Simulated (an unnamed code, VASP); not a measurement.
# TiO2: VASP beside the unnamed code

Aim: how closely do two programs agree when they are given the same cell, functional and k mesh? The cell is taken from a series of runs on this material, whose earlier steps may have relaxed, scaled, displaced or heated it; both programs get it as it stands.

Method: plane waves, with VASP 6.6.1 beside it; LDA, in the unnamed code.

## 1. Starting point

The cell holds 3 atoms: 1 Ti and 2 O. Cell: a = 2.824 Å, b = 2.824 Å, c = 28.700 Å, α = 90.0°, β = 90.0°, γ = 120.0°. It derives from TiO2. Vacuum lies along c.

Coordinates:

```cif
data_structure
_symmetry_space_group_name_H-M 'P 1'
_symmetry_Int_Tables_number 1
_cell_length_a 2.8240
_cell_length_b 2.8240
_cell_length_c 28.7000
_cell_angle_alpha 90.000
_cell_angle_beta 90.000
_cell_angle_gamma 120.000
_cell_volume 198.22
loop_
_atom_site_label
_atom_site_type_symbol
_atom_site_fract_x
_atom_site_fract_y
_atom_site_fract_z
_atom_site_occupancy
Ti1 Ti 0.33333 0.66667 0.34843 1
O2 O 0.64613 0.27679 0.38712 1
O3 O 0.68720 0.38988 0.30975 1
```

## 2. VASP: single point, LDA, pair 1

With cell and atoms fixed, the geometry can't cause a difference; cores, projectors, grids and the points listed under the comparison can.

Lines of VASP's logs that name or quote its potential files are left out.

File INCAR:

```
SYSTEM = TiO2
PREC = Accurate
ENCUT = 520
EDIFF = 1E-06
NELM = 120
ISMEAR = 0
SIGMA = 0.02
LREAL = .FALSE.
ALGO = Normal
GGA = PW92
NBANDS = 18
LASPH = .TRUE.
LORBIT = 11
LWAVE = .FALSE.
LCHARG = .FALSE.
ISIF = 2
LDIPOL = .TRUE.
IDIPOL = 3
DIPOL = 0.5 0.5 0.348
LVHAR = .TRUE.
GGA_COMPAT = .FALSE.
EFERMI = MIDGAP
NELMDL = -8
KPAR = 2
```

File POSCAR:

```
TiO2
1.0
    2.8240035933      0.0000000000      0.0000000000
   -1.4120017967      2.4456588521      0.0000000000
    0.0000000000      0.0000000000     28.7000000000
Ti O
1 2
Direct
    0.3333333333      0.6666666667      0.3484320557
    0.6461318673      0.2767904228      0.3871158937
    0.6872014661      0.3898762439      0.3097482178
```

File KPOINTS:

```
Automatic mesh
0
Gamma
12 12 1
0 0 0
```

Potentials, in the order of the species: Ti_sv and O (LDA family, release 64).

Started as:

```sh
$ mpirun -np 2 vasp_std
```

Numbers of over 12 decimals in the logs are rounded to 6 here.

Output:

```text
[banner, memory and clock lines left out]
running    2 mpi-ranks, on    1 nodes
 distrk:  each k-point on    1 cores,    2 groups
 distr:  one band on    1 cores,    1 groups

 POSCAR found type information on POSCAR TiO
 POSCAR found :  2 types and       3 ions
|                                                                             |
|               ----> ADVICE to this user running VASP <----                  |
|                                                                             |
|     You enforced a specific xc type in the INCAR file but a different       |
|     [... a line on the potential file left out ...]
|     I HOPE YOU KNOW WHAT YOU ARE DOING!                                     |
|                                                                             |

 LDA part: xc-table for (Slater(with rela. corr.)+PW92), standard interpolation
 POSCAR, INCAR and KPOINTS ok, starting setup
 FFT: planning ... GRIDC
 FFT: planning ... GRID_SOFT
 FFT: planning ... GRID
 WAVECAR not read
 entering main loop
       N       E                     dE             d eps       ncg     rms          rms(c)
DAV:   1     0.228905355222E+03    0.22891E+03   -0.11998E+04  3264   0.108E+03
DAV:   2    -0.447839794620E+00   -0.22935E+03   -0.22164E+03  3644   0.302E+02
DAV:   3    -0.337350638290E+02   -0.33287E+02   -0.33136E+02  4104   0.118E+02
DAV:   4    -0.350280543989E+02   -0.12930E+01   -0.12911E+01  3718   0.220E+01
DAV:   5    -0.350895060126E+02   -0.61452E-01   -0.61432E-01  3842   0.385E+00
DAV:   6    -0.350906365882E+02   -0.11306E-02   -0.11305E-02  3720   0.535E-01
DAV:   7    -0.350906628362E+02   -0.26248E-04   -0.26248E-04  3944   0.735E-02
DAV:   8    -0.350906630577E+02   -0.22152E-06   -0.22156E-06  3576   0.765E-03    0.224E+01
DAV:   9    -0.295480288465E+02    0.55426E+01   -0.61399E+01  3456   0.820E+01    0.154E+01
DAV:  10    -0.284728449130E+02    0.10752E+01   -0.43027E+01  3328   0.547E+01    0.983E+00
DAV:  11    -0.275783238189E+02    0.89452E+00   -0.59421E+00  2976   0.278E+01    0.268E+00
DAV:  12    -0.275264124604E+02    0.51911E-01   -0.54571E-01  3226   0.712E+00    0.943E-01
DAV:  13    -0.275337107307E+02   -0.72983E-02   -0.43881E-02  3440   0.191E+00    0.955E-01
DAV:  14    -0.275266669247E+02    0.70438E-02   -0.34343E-02  3300   0.185E+00    0.454E-01
[...]
DAV:  21    -0.275254407217E+02   -0.41618E-04   -0.23191E-05  3358   0.487E-02    0.412E-03
DAV:  22    -0.275254817842E+02   -0.41063E-04   -0.34831E-06  3106   0.119E-02    0.275E-03
DAV:  23    -0.275255074951E+02   -0.25711E-04   -0.16671E-06  2614   0.866E-03    0.228E-03
DAV:  24    -0.275255221682E+02   -0.14673E-04   -0.72147E-07  2452   0.350E-03    0.155E-03
DAV:  25    -0.275255258293E+02   -0.36612E-05   -0.22960E-07  1928   0.427E-03    0.482E-04
DAV:  26    -0.275255302814E+02   -0.44521E-05   -0.18461E-07  2306   0.202E-03    0.509E-04
DAV:  27    -0.275255316126E+02   -0.13312E-05   -0.25809E-08  1782   0.139E-03    0.188E-04
DAV:  28    -0.275255322716E+02   -0.65895E-06   -0.24325E-08  1892   0.895E-04
   1 F= -.27525532E+02 E0= -.27525532E+02  d E =0.000000E+00
```

From OUTCAR (step 2):

```text
ion  position               nearest neighbor table
   1  0.333  0.667  0.348-   2 1.86   3 1.90   3 1.94   2 2.02   2 2.05   3 2.09
   2  0.646  0.277  0.387-   1 1.86   1 2.02   1 2.05
   3  0.687  0.390  0.310-   1 1.90   1 1.94   1 2.09

  LATTYP: Found a hexagonal cell.
 ALAT       =     2.8240035933
 C/A-ratio  =    10.1628765870

 Subroutine GETGRP returns: Found  1 space group operations
 (whereof  1 operations were pure point group operations)

The static configuration has the point symmetry C_1 .

 Found     74 irreducible k-points:

   k-points           NKPTS =     74   k-points in BZ     NKDIM =     74   number of bands    NBANDS=     18

   dimension x,y,z NGX =    24 NGY =   24 NGZ =  216
   dimension x,y,z NGXF=    48 NGYF=   48 NGZF=  432

   ENCUT  =  520.0 eV  38.22 Ry    6.18 a.u.   5.25  5.25 53.36*2*pi/ulx,y,z

   NELECT =      24.0000    total number of electrons

 k-points in reciprocal lattice and weights: Automatic mesh
   0.00000000  0.00000000  0.00000000       0.007
   0.08333333 -0.00000000  0.00000000       0.014
   0.00000000  0.08333333  0.00000000       0.014
  -0.08333333  0.08333333  0.00000000       0.014
   0.16666667  0.00000000  0.00000000       0.014
   0.00000000  0.16666667  0.00000000       0.014
  -0.16666667  0.16666667  0.00000000       0.014
   0.25000000  0.00000000  0.00000000       0.014
   0.00000000  0.25000000  0.00000000       0.014
[...]
-0.41666667 -0.25000000  0.00000000       0.014
   0.33333333  0.33333333  0.00000000       0.014

 dipolmoment           0.000000      0.000000     -0.001322 electrons x Angstroem

 average (electrostatic) potential at core
       1 -87.1015       2 -81.7963       3 -81.7598

 E-fermi :  -6.0997

 k-point     1 :       0.0000    0.0000    0.0000
  band No.  band energies     occupation
    ...
      8      -9.8688      2.00000
      9      -9.8434      2.00000
     10      -8.4173      2.00000
     11      -8.4095      2.00000
     12      -7.1401      2.00000
     13      -3.4524      0.00000
     14      -2.7224      0.00000
     15      -2.6965      0.00000
     16      -1.7426      0.00000
     17      -1.6782      0.00000
    ...

 k-point     2 :       0.0833   -0.0000    0.0000
  band No.  band energies     occupation
    ...
      8     -10.0042      2.00000
      9      -9.7792      2.00000
     10      -8.5948      2.00000
     11      -8.5277      2.00000
     12      -7.0455      2.00000
     13      -3.6982      0.00000
     14      -2.7561      0.00000
     15      -2.5303      0.00000
     16      -1.7466      0.00000
     17      -1.6406      0.00000
    ...

 k-point     3 :       0.0000    0.0833    0.0000
  band No.  band energies     occupation
    ...
      8     -10.0116      2.00000
      9      -9.7598      2.00000
     10      -8.6210      2.00000
     11      -8.5105      2.00000
     12      -7.0570      2.00000
     13      -3.6869      0.00000
     14      -2.6920      0.00000
     15      -2.6186      0.00000
     16      -1.7383      0.00000
     17      -1.6124      0.00000
    ...

  Total        0.8767996      0.9346148     -0.2694225     -0.0055573     -0.6481123      0.1035363
  in kB        7.0870890      7.5544044     -2.1777170     -0.0449188     -5.2386309      0.8368746
  external PRESSURE =       4.1545922 kB  Pullay stress =       0.0000000 kB

  energy-cutoff  :      520.00
  volume of cell :      198.22
      direct lattice vectors                 reciprocal lattice vectors
     2.824003593  0.000000000  0.000000000     0.354107198  0.204443886  0.000000000
    -1.412001797  2.445658852  0.000000000     0.000000000  0.408887772  0.000000000
     0.000000000  0.000000000 28.700000000     0.000000000  0.000000000  0.034843206

 POSITION                                       TOTAL-FORCE (eV/Angst)
 -----------------------------------------------------------------------------------
     -0.00000      1.63044     10.00000        -0.079144     -0.263836     -0.043575
      1.43385      0.67693     11.11023         0.086312     -0.160060     -0.076049
      1.39015      0.95350      8.88977        -0.007168      0.423895      0.119625
 -----------------------------------------------------------------------------------
    total drift:                                0.000031     -0.000085     -0.000153

  FREE ENERGIE OF THE ION-ELECTRON SYSTEM (eV)
  ---------------------------------------------------
  free  energy   TOTEN  =       -27.5255322716 eV

  energy  without entropy=      -27.5255322716  energy(sigma->0) =      -27.52553227

 vacuum level on the upper side and lower side of the slab         2.028         2.062

 total charge
# of ion       s       p       d       tot
------------------------------------------
    1        2.233   6.303   1.977  10.513
    2        1.575   3.416   0.000   4.991
    3        1.575   3.415   0.000   4.990
--------------------------------------------------
tot          5.383  13.134   1.977  20.494

[... 3 further parts left out ...]
```

The run ends at a pressure of 0.42 GPa, with forces up to 0.44 eV/Å.

## 3. The unnamed code: single point, LDA, pair 1

The unnamed code runs on its default PAW (the set named soft_2) files.

The same cell, functional (in two slightly different forms), mesh and smearing now go to the unnamed code, which takes its cutoff from its data sets.

File input.yaml:

```yaml
crystal:
  lattice:
    - [2.8240035933, 0.0, 0.0]
    - [-1.4120017967, 2.4456588521, 0.0]
    - [0.0, 0.0, 28.7]
  atoms:
    - { symbol: Ti, position: [0.3333333333, 0.6666666667, 0.3484320557] }
    - { symbol: O, position: [0.6461318673, 0.2767904228, 0.3871158937] }
    - { symbol: O, position: [0.6872014661, 0.3898762439, 0.3097482178] }
  periodic: [true, true, false]
kpoints:
  mp_grid: { grid: [12, 12, 1] }
hamiltonian:
  xc: lda
scf:
  occupations: { method: gaussian, width: 0.02 }
output:
  forces: true
  stress: true
  eigenvalues: true
  write_density: true
  write_potential: true
  elf: true
  volumetric_format: npy
```

Started as:

```sh
$ dft run input.yaml --threads 8 --pin off --max-ram 14336MiB --backend cpu --events-out ev --progress --plain --runs-dir out
```

Output:

```text
Engine: dft, x86_64-unknown-linux-gnu
Pseudopotentials: kind: paw
Pseudopotential: Ti, paw, valence charge 12, recommended cutoff 420 eV (normal), Ti.paw
Pseudopotential: O, paw, valence charge 6, recommended cutoff 420 eV (normal), O.paw
Functional definition: SPW92
  exchange = slater_x
  correlation = pw_c
Crystal: 3 atoms, lattice volume = 198.218 Å³
Basis set: ecut = 420 eV, 3899 PW (Γ)
Bands: 16, of which v1, the nominal top of the filled ones, is band 12 counted from 1 (11 counted from 0)
Symmetry: 1 space group operations
Space group: P1 (ITA 1), of the structure as read, at distance tolerance 5.8e-5 Å
k-points: 74 of 144 (time reversal used)
Non-local potential: Ti, projectors of the file, l = 0: 3, l = 1: 2, l = 2: 3, l = 3: 1
Non-local potential: O, projectors of the file, l = 0: 2, l = 1: 2, l = 2: 1
PAW form: soft (Blöchl's): semilocal exchange-correlation on the pseudo side does not see the compensation charge
PAW frozen core: Ti, regenerated for the run's functional, and the local potential with it (the file was generated under x = pbe(κ = 0.804, μ = 0.219515), c = pbe(β = 0.066725))
PAW frozen core: O, regenerated for the run's functional, and the local potential with it (the file was generated under x = pbe(κ = 0.804, μ = 0.219515), c = pbe(β = 0.066725))
PAW one-centre angular grid: Ti, 590 points (default); XC on 64 Gauss nodes
PAW one-centre angular grid: O, 110 points (default); XC on 64 Gauss nodes
Initial density: superposition of atomic densities (neutral atoms: chi_scale 0, normalization atom), corrected by the library's trained network
Initial wavefunctions: pseudopotential atomic-orbital guess
Functional: x = slater, c = lda
SCF iter   1: F=—  HF=-3563.371283 eV  |F-HF|=—  |Δ(HF+E_count)|=         —  Δρ=1.04e-2  dr2=1.74e-1  ethr=1.77e-3  ⟨swp⟩=14.5  Hψ=11364  notcnv=0
preconditioner: auto → none  [insulator: Δε(μ)=1.445 eV  Ē_g=9.942 eV  σ=0.020 eV  W_gap=1.00  n_scr=16 (ndim 8)  ℏωp=10.5 eV  f_vac=0.820  D(μ)=0.00/eV (n_scr^D=0)  ε∞_Penn≈2.1]
SCF iter   2: F=—  HF=-3563.425038 eV  |F-HF|=—  |Δ(HF+E_count)|=   5.38e-2  Δρ=1.53e-2  dr2=5.51e-1  ethr=7.26e-4  ⟨swp⟩=3.7  Hψ=3510  notcnv=0  recentre
SCF iter   3: F=—  HF=-3563.342695 eV  |F-HF|=—  |Δ(HF+E_count)|=   8.23e-2  Δρ=4.50e-3  dr2=2.68e-2  ethr=7.26e-4  ⟨swp⟩=2.5  Hψ=2248  notcnv=0
SCF iter   4: F=—  HF=-3563.339184 eV  |F-HF|=—  |Δ(HF+E_count)|=   3.51e-3  Δρ=2.00e-3  dr2=1.93e-2  ethr=1.12e-4  ⟨swp⟩=3.5  Hψ=3005  notcnv=0
SCF iter   5: F=—  HF=-3563.337385 eV  |F-HF|=—  |Δ(HF+E_count)|=   1.80e-3  Δρ=7.79e-4  dr2=7.55e-4  ethr=8.06e-5  ⟨swp⟩=2.9  Hψ=1992  notcnv=0
SCF iter   6: F=—  HF=-3563.337327 eV  |F-HF|=—  |Δ(HF+E_count)|=   5.80e-5  Δρ=3.26e-4  dr2=1.69e-4  ethr=3.14e-6  ⟨swp⟩=3.8  Hψ=3313  notcnv=0
SCF iter   7: F=—  HF=-3563.337305 eV  |F-HF|=—  |Δ(HF+E_count)|=   2.18e-5  Δρ=9.53e-5  dr2=8.61e-6  ethr=7.06e-7  ⟨swp⟩=3.2  Hψ=2507  notcnv=0
SCF iter   8: F=—  HF=-3563.337389 eV  |F-HF|=—  |Δ(HF+E_count)|=   8.34e-5  Δρ=2.43e-5  dr2=2.20e-6  ethr=3.59e-8  ⟨swp⟩=3.5  Hψ=2606  notcnv=0
SCF iter   9: F=-3563.337389 eV  HF=-3563.337389 eV  |F-HF|=4.14e-8  |Δ(HF+E_count)|=   1.88e-7  Δρ=5.69e-6  dr2=5.83e-8  ethr=4.17e-10  ⟨swp⟩=17.4  Hψ=14073  notcnv=0
SCF 1 converged in 9 iterations: F = -3563.337389 eV  dr2 = 5.83e-8
  greatest PAW one-centre occupation: 0.999 electrons in one spin orbital (limit 2), on the Ti atom at site 0 (counted from 0), in its partial waves of l = 0
WARN: The output density's exchange-correlation potential varies sharply where the density is thin. Do not read a vacuum level from v_tot or v_xc, or from such a field of the output density. On a cell that repeats whose density bears no net charge and no dipole along the vacuum's axis use v_es (v_loc + v_h of the components); under efield.dipole_correction with no amplitude use v_es + v_field, which holds any externa [...]
SCF converged after 9 iterations
Free energy (F): -3563.337389 eV
Harris-Foulkes:  -3563.337389 eV  (|F-HF|=4.14e-8)
Internal energy: -3563.337389 eV  (E = F + TS)
E sigma→0 (E₀):  -3563.337389 eV
Fermi energy:    -8.118996 eV
--- Per-component energies (eV) ---
  E_band       = -615.140093
  E_kinetic    = 622.961044
  E_local      = -47729.226853  (includes V_loc(G=0)·N_el)
  E_nonlocal   = 107.848797
  E_hartree    = 23467.476412
  E_xc         = -242.660805
  E_vxc        = -309.411917  (∫ρ·V_xc dr)
  E_paw        = -1291.231569  (= ΣΔE_a)
  E_vpaw       = -242.271166  (= ΣTr[D̂ρ^β])
  E_aug_tail   = 0.004974  (compensation charges beyond the density's cutoff)
  E_ewald      = 21500.970816
  E_core_change = 0.519793  (= ΣΔE_core)
  E_smearing   = -0.000000  (= −TS)
  E_closure    = -0.000000  (closes the sum)
  Σ components = -3563.337389   (vs F -3563.337389, Δ=0.00e0)
--- Forces (eV/Å), atoms counted from 1 ---
  atom   1  Ti    -0.07177807    -0.24136426    -0.04000517
  atom   2  O      0.08834837    -0.20797217    -0.18309844
  atom   3  O     -0.01655939     0.44938702     0.22393837
  max |Σ_I F_I| component: 8.35e-4 eV/Å
--- 2D stress c σ (N/m, compression-positive) ---
        1.448892      -0.007110       0.000000
       -0.007110       1.547220       0.000000
        0.000000       0.000000       0.000000
  P = ½ c Tr σ = 1.4981 N/m
--- Band table (eV; the first three rows and the last of 74) ---
  k-point 0: bands = [... 8 lower, -11.8605, -10.4357, -10.4280, -9.1654, -5.4628, -4.7230, -4.6967, -3.7457]
  k-point 1: bands = [... 8 lower, -11.7773, -10.6398, -10.5290, -9.0835, -5.6981, -4.6926, -4.6187, -3.7404]
  k-point 2: bands = [... 8 lower, -11.5688, -11.0714, -10.7620, -9.0063, -6.2233, -4.6453, -4.4897, -3.6823]
  k-point 73: bands = [... 8 lower, -12.1662, -11.6282, -10.3352, -9.1561, -6.8974, -4.5537, -4.4939, -3.3482]
```

Run time: 7.1 s. Hardware: 8 threads of Intel Xeon 6975P-C (Granite Rapids), shared host.

## 4. Side by side

Known differences besides the potentials themselves: the unnamed code cuts the interaction across the vacuum, VASP repeats the sheet with a dipole correction (LDIPOL); the cutoff is 420 eV in the unnamed code and 520 eV in VASP; VASP's log shows a relativistic correction to its local exchange, the unnamed code's none. Total energies have different zeros and are not compared.

The two programs side by side:

| quantity | unnamed code | VASP | difference |
| --- | --- | --- | --- |
| gap on the k mesh (eV) | 1.575 | 1.554 | +0.022 |

Forces (eV/Å; atoms numbered as in POSCAR):

| atom | unnamed code x, y, z | VASP x, y, z |
| --- | --- | --- |
| Ti1 | -0.072, -0.241, -0.040 | -0.079, -0.264, -0.044 |
| O2 | 0.088, -0.208, -0.183 | 0.086, -0.160, -0.076 |
| O3 | -0.017, 0.449, 0.224 | -0.007, 0.424, 0.120 |

The forces differ by 54 meV/Å r.m.s., which is 28.9 % of the r.m.s. force of 0.186 eV/Å (both taken over all components). A gap on the mesh is an upper bound, since the band edges may lie between its points. Where the cell holds vacuum, a pressure given here is an average over it and none of the material.

## 5. The unnamed code: single point, LDA, pair 2

A single point takes one fixed geometry, so differences don't come from the geometry; what else differs is listed under the comparison.

The cell is taken from a series of runs on this material, whose earlier steps may have relaxed, scaled, displaced or heated it; both programs get it as it stands.

input.yaml, the sections that differ from step 3:

```yaml
crystal:
  lattice:
    - [2.8240035933, 0.0, 0.0]
    - [-1.4120017967, 2.4456588521, 0.0]
    - [0.0, 0.0, 28.7]
  atoms:
    - { symbol: Ti, position: [0.3333333333, 0.6666666667, 0.3484320557] }
    - { symbol: O, position: [0.6343976962, 0.2444801882, 0.3871158937] }
    - { symbol: O, position: [0.6989356371, 0.4221864785, 0.3097482178] }
  periodic: [true, true, false]
output:
  forces: true
  stress: true
  eigenvalues: true
# kpoints, hamiltonian, scf: as in step 3
```

Output:

```text
[...]
Crystal: 3 atoms, lattice volume = 198.218 Å³
Basis set: ecut = 420 eV, 3899 PW (Γ)
Bands: 16, of which v1, the nominal top of the filled ones, is band 12 counted from 1 (11 counted from 0)
Symmetry: 1 space group operations
[...]
k-points: 74 of 144 (time reversal used)
[...]
--- Band table (eV; the first three rows and the last of 74) ---
  k-point 0: bands = [... 8 lower, -11.8114, -10.3891, -10.3585, -9.1235, -5.3402, -4.8216, -4.7808, -3.3824]
  k-point 1: bands = [... 8 lower, -11.7429, -10.5927, -10.4416, -9.0847, -5.5551, -4.7935, -4.6685, -3.3612]
  k-point 2: bands = [... 8 lower, -11.5889, -11.0311, -10.6176, -9.0837, -6.0167, -4.7323, -4.4832, -3.2912]
  k-point 73: bands = [... 8 lower, -12.1719, -11.4376, -10.2164, -9.2340, -6.5847, -4.3984, -4.3093, -3.1871]
[key lines of the parts left out:]
SCF converged after 10 iterations
Free energy (F): -3563.369611 eV
Fermi energy:    -7.957130 eV
P = ½ c Tr σ = 3.4174 N/m
```

Wall time 4.6 s (8 threads of Intel Xeon 6975P-C (Granite Rapids), shared host).

(Part 1 of 2 ends here.)

[Lines on the potential files, build, host, timing and source positions are cut from VASP's logs without a mark.]

[Logs are printed without paths, hosts, clocks, repeated set-up lines and the standing remarks that a program may print on its own settings, such as how far it seeks lower states.]

[Hosts, paths, dates, database ids (printed as entryN), source tags and the programs' standing remarks are cut or masked in the printed files.]

[VASP runs that did not converge can be left out without a line of their own.]
